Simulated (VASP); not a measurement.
All values below come from optB88-vdW, VASP's PBE PAW potentials (set 64) (plane waves; VASP 6.6.1).

VASP input:

**POSCAR**
```
MgB2
1
    1.5395419270    -2.6665643456    -0.0000000000
    1.5395419270     2.6665643456    -0.0000000000
   -0.0000000000    -0.0000000000     3.4823087648
Mg B
1 2
Direct
  0.0000000000   0.0000000000   0.0000000000
  0.3333330000   0.6666670000   0.5000000000
  0.6666670000   0.3333330000   0.5000000000
```

File KPOINTS:
```
k-points along high-symmetry lines
10
Line-mode
Reciprocal
  0.000000   0.000000   0.000000 ! GAMMA
  0.000000   0.500000   0.000000 ! M

  0.000000   0.500000   0.000000 ! M
 -0.333333   0.666667   0.000000 ! K

 -0.333333   0.666667   0.000000 ! K
  0.000000   0.000000   0.000000 ! GAMMA

  0.000000   0.000000   0.000000 ! GAMMA
  0.000000   0.000000   0.500000 ! A

  0.000000   0.000000   0.500000 ! A
  0.000000   0.500000   0.500000 ! L

  0.000000   0.500000   0.500000 ! L
 -0.333333   0.666667   0.500000 ! H

 -0.333333   0.666667   0.500000 ! H
  0.000000   0.000000   0.500000 ! A

  0.000000   0.500000   0.500000 ! L
  0.000000   0.500000   0.000000 ! M

 -0.333333   0.666667   0.500000 ! H
 -0.333333   0.666667   0.000000 ! K
```

**INCAR**
```
SYSTEM=MgB2
PREC=Accurate; ENCUT=520; LREAL=.False.
LASPH=.True.; ICHARG=11
EDIFF=1E-7; NELM=100; ALGO=Normal
ISMEAR=0; SIGMA=0.05
GGA=BO; LUSE_VDW=.True.; AGGAC=0.0
PARAM1=0.1833333333; PARAM2=0.22
LWAVE=.False.; LCHARG=.False.; LORBIT=11
```

POTCAR, in this order: Mg B (PBE.64 set). Program: vasp_std. Read from the step before: CHGCAR.

Output

### OUTCAR
```
 ion  position               nearest neighbor table
   1  0.000  0.000  0.000-   2 2.49   3 2.49   2 2.49   3 2.49   3 2.49   3 2.49   2 2.49   2 2.49
                             3 2.49   3 2.49   2 2.49   2 2.49
   2  0.333  0.667  0.500-   3 1.78   3 1.78   3 1.78   1 2.49   1 2.49   1 2.49   1 2.49   1 2.49
                             1 2.49
   3  0.667  0.333  0.500-   2 1.78   2 1.78   2 1.78   1 2.49   1 2.49   1 2.49   1 2.49   1 2.49
                             1 2.49
  LATTYP: Found a hexagonal cell.
 ALAT       =     3.0790834276
 C/A-ratio  =     1.1309562883
 Subroutine PRICEL returns:
 Original cell was already a primitive cell.
 Subroutine GETGRP returns: Found 24 space group operations
The static configuration has the point symmetry D_6h.
The dynamic configuration has the point symmetry D_6h.
 Subroutine INISYM returns: Found 24 space group operations
   k-points           NKPTS =     90   k-points in BZ     NKDIM =     90   number of bands    NBANDS=      8
   number of dos      NEDOS =    301   number of ions     NIONS =      3
   total plane-waves  NPLWV =  16128
   dimension x,y,z NGX =    24 NGY =   24 NGZ =   28
   dimension x,y,z NGXF=    48 NGYF=   48 NGZF=   56
   ions per type =               1   2
   PREC   = accura    normal or accurate (medium, high low for compatibility)
   ISTART =      0    job   : 0-new  1-cont  2-samecut
   ICHARG =     11    charge: 1-file 2-atom 10-const
   ISPIN  =      1    spin polarized calculation?
   LNONCOLLINEAR =      F non collinear calculations
   LSORBIT =      F    spin-orbit coupling
   INIWAV =      1    electr: 0-lowe 1-rand  2-diag
   ENCUT  =  520.0 eV  38.22 Ry    6.18 a.u.   5.73  5.73  6.47*2*pi/ulx,y,z
   NELM   =    100;   NELMIN=  2; NELMDL= -5     # of ELM steps
   EDIFF  = 0.1E-06   stopping-criterion for ELM
   LREAL  =      F    real-space projection
   NLSPLINE    = F    spline interpolate recip. space projectors
   LMAXMIX     =    2 max onsite mixed and CHGCAR
   VOSKOWN=      0    Vosko Wilk Nusair interpolation
   EDIFFG = 0.1E-05   stopping-criterion for IOM
   NSW    =      0    number of steps for IOM
   NBLOCK =      1;   KBLOCK =      1    inner block; outer block
   IBRION =     -1    ionic relax: 0-MD 1-quasi-New 2-CG
...
```

File OSZICAR:
```
       N       E                     dE             d eps       ncg     rms          rms(c)
DAV:   1     0.802412238334E+01    0.80241E+01   -0.38134E+03  1552   0.832E+02
DAV:   2    -0.113793164156E+02   -0.19403E+02   -0.18198E+02  2184   0.101E+02
DAV:   3    -0.116062689739E+02   -0.22695E+00   -0.22115E+00  1792   0.130E+01
DAV:   4    -0.116067443581E+02   -0.47538E-03   -0.47535E-03  2112   0.548E-01
DAV:   5    -0.116067453230E+02   -0.96490E-06   -0.96523E-06  1928   0.179E-02
DAV:   6    -0.116067453297E+02   -0.67398E-08   -0.61702E-08  2136   0.104E-03
   1 F= -.11606745E+02 E0= -.11605920E+02  d E =-.165110E-02
```

OUTCAR:
```
 val. band max:        5.8103349454   @ k =  -0.0370   0.0741   0.5000

 cond. band min:       5.8264709185   @ k =   0.0000   0.0000   0.2778



 k-point     1 :       0.0000    0.0000    0.0000
  band No.  band energies     occupation
      1      -7.0975      2.00000
      2       2.4863      2.00000
      3       5.6051      2.00000
      4       5.6051      2.00000
      5       7.2828      0.00000
      6      11.6576      0.00000
      7      11.6577      0.00000
      8      13.4443      0.00000

 k-point     2 :       0.0000    0.0556    0.0000
  band No.  band energies     occupation
      1      -7.0440      2.00000
      2       2.5384      2.00000
      3       5.3266      2.00000
      4       5.4752      2.00000
      5       7.3286      0.00000
      6      11.6363      0.00000
      7      11.8959      0.00000
      8      13.5606      0.00000

 k-point     3 :       0.0000    0.1111    0.0000
  band No.  band energies     occupation
      1      -6.8836      2.00000
      2       2.6941      2.00000
      3       4.5921      2.00000
      4       5.1414      2.00000
      5       7.4715      0.00000
      6      11.4942      0.00000
      7      12.5525      0.00000
      8      13.9178      0.00000

 k-point     4 :       0.0000    0.1667    0.0000
  band No.  band energies     occupation
      1      -6.6174      2.00000
      2       2.9519      2.00000
      3       3.5938      2.00000
      4       4.7115      2.00000
      5       7.7110      0.00000
      6      11.2203      0.00000
      7      13.5127      0.00000
      8      13.7345      0.00000

 k-point     5 :       0.0000    0.2222    0.0000
  band No.  band energies     occupation
      1      -6.2467      2.00000
      2       2.4786      2.00000
      3       3.3082      2.00000
      4       4.2713      2.00000
      5       8.0357      0.00000
      6      10.9058      0.00000
      7      12.7412      0.00000
      8      14.6797      0.00000
...
```

The density is held fixed in this step, so its total energy and stress have no physical meaning. The occupations, and the band edges read from them, rest on the k-points of the path alone, not on a full mesh, so they give neither the true Fermi level nor a gap. MgB2 is a metal, and the boron σ bands (the degenerate pair at 5.6051 eV at Γ) have holes there, though the log lists them as full.

The compound is MgB2 in the AlB2 type structure. It was relaxed first.
